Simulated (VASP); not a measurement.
# CH₂I₂: training a force field on the fly

CH₂I₂, molecule in box, 5 atoms in the cell. PBE, machine-learned force field trained on the fly; PAW potentials I, C, H (PBE set).

## Input

INCAR.step1:
```
PREC = Normal
ENCUT = 400
EDIFF = 1E-5
LREAL = False
ALGO = Fast
NELMIN = 4
NELM = 100
ISYM = 0
ISMEAR = 0
SIGMA = 0.05
LWAVE = False
LCHARG = False
IBRION = 0
ISIF = 2
TEBEG = 300
POTIM = 0.7
RANDOM_SEED = 836689 0 0
MDALGO = 1
ANDERSEN_PROB = 0.1
NSW = 160
ML_LMLFF = True
ML_MODE = train
ML_CTIFOR = 1E-6
ML_WTSIF = 1E-10
ML_NMDINT = 1
ML_ICRITERIA = 0
```

INCAR.step2:
```
PREC = Normal
ENCUT = 400
EDIFF = 1E-5
LREAL = False
ALGO = Fast
NELMIN = 4
NELM = 100
ISYM = 0
ISMEAR = 0
SIGMA = 0.05
LWAVE = False
LCHARG = False
IBRION = 0
ISIF = 2
TEBEG = 180
POTIM = 0.7
RANDOM_SEED = 498799 0 0
MDALGO = 3
LANGEVIN_GAMMA = 10 10 10
NSW = 2000
TEEND = 375
ML_LMLFF = True
ML_MODE = train
ML_CTIFOR = 0.02
ML_WTSIF = 1E-10
ML_NMDINT = 2
```

INCAR.step3:
```
PREC = Normal
ENCUT = 400
EDIFF = 1E-5
LREAL = False
ALGO = Fast
NELMIN = 4
NELM = 100
ISYM = 0
ISMEAR = 0
SIGMA = 0.05
LWAVE = False
LCHARG = False
ML_LMLFF = True
ML_MODE = refit
ML_WTSIF = 1E-10
```

INCAR.step4:
```
PREC = Normal
ENCUT = 400
ISYM = 0
ISMEAR = 0
SIGMA = 0.05
LWAVE = False
LCHARG = False
ML_LMLFF = True
ML_MODE = run
NWRITE = 2
IBRION = -1
NSW = 0
```

INCAR.step5:
```
PREC = Normal
ENCUT = 400
EDIFF = 1E-5
LREAL = False
ALGO = Fast
NELMIN = 4
NELM = 100
ISYM = 0
ISMEAR = 0
SIGMA = 0.05
LWAVE = False
LCHARG = False
```

INCAR.step6:
```
PREC = Normal
ENCUT = 400
ISYM = 0
ISMEAR = 0
SIGMA = 0.05
LWAVE = False
LCHARG = False
ML_LMLFF = True
ML_MODE = run
NWRITE = 0
IBRION = 2
NSW = 300
EDIFFG = -2E-4
ISIF = 2
```

KPOINTS:
```
k-points
0
Gamma
  1 1 1
```

POSCAR.step1:
```
H2CI2
1.0
    9.0000000000      0.0000000000      0.0000000000
    0.0000000000      8.5000000000      0.0000000000
    0.0000000000      0.0000000000      9.0000000000
I C H
2 1 2
Direct
    0.3591833300      0.3750000000      0.6429722200
    0.6451055500      0.4977764700      0.3911388900
    0.4165388900      0.5031529400      0.4489055500
    0.3865055500      0.6250000000      0.4677833300
    0.3548944500      0.4528235200      0.3570277800
```

Commands (each step's output is kept before the next begins):
```
cat potpaw_PBE.64/I/POTCAR potpaw_PBE.64/C/POTCAR potpaw_PBE.64/H/POTCAR > POTCAR
cp INCAR.step1 INCAR
cp POSCAR.step1 POSCAR
mpirun -np 4 vasp_gam > vasp.out
cp ML_ABN ../ML_AB
cp CONTCAR POSCAR
cp ../ML_AB ML_AB
cp INCAR.step2 INCAR
mpirun -np 4 vasp_gam > vasp.out
cp ML_ABN ../ML_AB
cp CONTCAR POSCAR
cp ../ML_AB ML_AB
cp INCAR.step3 INCAR
mpirun -np 4 vasp_gam > vasp.out
cp ML_FFN ../ML_FF
cp ../ML_FF ML_FF
rm ML_AB
cp INCAR.step4 INCAR
mpirun -np 4 vasp_gam > vasp.out
cp INCAR.step5 INCAR
mpirun -np 4 vasp_gam > vasp.out
cp INCAR.step6 INCAR
mpirun -np 4 vasp_gam > vasp.out
cp CONTCAR ../POSCAR.min
cp CONTCAR POSCAR
cp INCAR.step5 INCAR
mpirun -np 4 vasp_gam > vasp.out
cp INCAR.step4 INCAR
mpirun -np 4 vasp_gam > vasp.out
```

## Result

- Force error of the fit (eV/Å): 0.003
- Energy error of the fit (eV/atom): 0.0000
- DFT steps: 165

The training runs are MD at 180 to 375 K, 1.5 ps in all.

Between the last frame of the training run and the structure relaxed on the force field, the force field gives 0.078 eV and DFT 0.074 eV.

ML_LOGFILE.step1:
```
# STATUS This line describes the overall status of each step.
# STATUS
# STATUS nstep ..... MD time step or input structure counter
# STATUS state ..... One-word description of step action
# STATUS             - "accurate"  (1) : Errors are low, force field is used
# STATUS             - "threshold" (2) : Errors exceeded threshold, structure is sampled from ab initio
# STATUS             - "learning"  (3) : Stored configurations are used for training force field
# STATUS             - "critical"  (4) : Errors are high, ab initio sampling and learning is enforced
# STATUS             - "predict"   (5) : Force field is used in prediction mode only, no error checking
# STATUS             - "predfast"  (6) : Prediction mode only, no error checking, no error estimates
# STATUS             - "interval"  (7) : Errors exceeded threshold, but too close to last sampling (ML_NMDINT)
# STATUS is ........ Integer representation of above one-word description (integer in parenthesis)
# STATUS doabin .... Perform ab initio calculation (T/F)
# STATUS iff ....... Force field available (T/F, False after startup hints to possible convergence problems)
[... 34 lines left out ...]
BEEF                  157   4.55648100E-06   3.00988081E-03   1.42106160E-03   1.00000000E-06   6.05354809E-02   3.33379162E-02
BEEF                  158   4.20631006E-06   2.97401342E-03   1.33524540E-03   1.00000000E-06   5.90955935E-02   3.27886600E-02
BEEF                  159   3.99929855E-06   2.91166757E-03   1.28021458E-03   1.00000000E-06   5.76271626E-02   3.22446435E-02
BEEF                  160   4.20517116E-06   2.93177822E-03   1.34817791E-03   1.00000000E-06   5.67242947E-02   3.20609381E-02
ERR                   157   7.46761049E-05   7.70983108E-03   5.91443940E-01
ERR                   158   7.35604538E-05   7.57640342E-03   5.91576700E-01
ERR                   159   7.43470526E-05   7.47390993E-03   5.83462166E-01
ERR                   160   7.29240411E-05   7.41302058E-03   6.06901210E-01
```

ML_LOGFILE.step2:
```
# STATUS This line describes the overall status of each step.
# STATUS
# STATUS nstep ..... MD time step or input structure counter
# STATUS state ..... One-word description of step action
# STATUS             - "accurate"  (1) : Errors are low, force field is used
# STATUS             - "threshold" (2) : Errors exceeded threshold, structure is sampled from ab initio
# STATUS             - "learning"  (3) : Stored configurations are used for training force field
# STATUS             - "critical"  (4) : Errors are high, ab initio sampling and learning is enforced
# STATUS             - "predict"   (5) : Force field is used in prediction mode only, no error checking
# STATUS             - "predfast"  (6) : Prediction mode only, no error checking, no error estimates
# STATUS             - "interval"  (7) : Errors exceeded threshold, but too close to last sampling (ML_NMDINT)
# STATUS is ........ Integer representation of above one-word description (integer in parenthesis)
# STATUS doabin .... Perform ab initio calculation (T/F)
# STATUS iff ....... Force field available (T/F, False after startup hints to possible convergence problems)
[... 31 lines left out ...]
SPRSC                1560       165       165 I         51        50 C         41        40 H         78        76
BEEF                 1997   1.97678726E-05   5.76528109E-03   2.62809063E-03   2.00000000E-02   4.58260028E-02   2.83370161E-02
BEEF                 1998   1.91460232E-05   5.02963474E-03   2.37741842E-03   2.00000000E-02   4.50309394E-02   2.78706932E-02
BEEF                 1999   1.87578673E-05   4.28227663E-03   2.14275221E-03   2.00000000E-02   4.41406830E-02   2.73847583E-02
BEEF                 2000   1.88113480E-05   3.77000523E-03   2.00500597E-03   2.00000000E-02   4.35395043E-02   2.70581033E-02
ERR                     0   7.28831803E-05   7.41745874E-03   6.09034159E-01
ERR                  1560   8.26740972E-05   7.05962595E-03   6.54596945E-01
```

ML_LOGFILE.step3:
```
# STATUS This line describes the overall status of each step.
# STATUS
# STATUS nstep ..... MD time step or input structure counter
# STATUS state ..... One-word description of step action
# STATUS             - "accurate"  (1) : Errors are low, force field is used
# STATUS             - "threshold" (2) : Errors exceeded threshold, structure is sampled from ab initio
# STATUS             - "learning"  (3) : Stored configurations are used for training force field
# STATUS             - "critical"  (4) : Errors are high, ab initio sampling and learning is enforced
# STATUS             - "predict"   (5) : Force field is used in prediction mode only, no error checking
# STATUS             - "predfast"  (6) : Prediction mode only, no error checking, no error estimates
# STATUS             - "interval"  (7) : Errors exceeded threshold, but too close to last sampling (ML_NMDINT)
# STATUS is ........ Integer representation of above one-word description (integer in parenthesis)
# STATUS doabin .... Perform ab initio calculation (T/F)
# STATUS iff ....... Force field available (T/F, False after startup hints to possible convergence problems)
[... 20 lines left out ...]
# BEEF bee_ave_stress ... Bayesian error estimate of stresses (average) (kB)
# BEEF              nstep       bee_energy    bee_max_force    bee_ave_force        threshold   bee_max_stress   bee_ave_stress
# BEEF                  2                3                4                5                6                7                8
# SPRSC This line shows the results of sparsification regarding the number
# SPRSC of reference structures and local reference configurations.
# SPRSC
STATUS                  0  learning  3      T      F         0         0
STATUS                  1  accurate  1      F      T         1         1
SPRSC                   0       165       165 I         50        50 C         40        40 H         76        76
ERR                     0   3.08108107E-05   2.57622783E-03   6.67784947E-01
```

Limits: the nuclei move classically.

VASP 6.6.1 took 344 s on 4 cores (Intel Xeon Platinum 8488C (Sapphire Rapids)), a shared host.
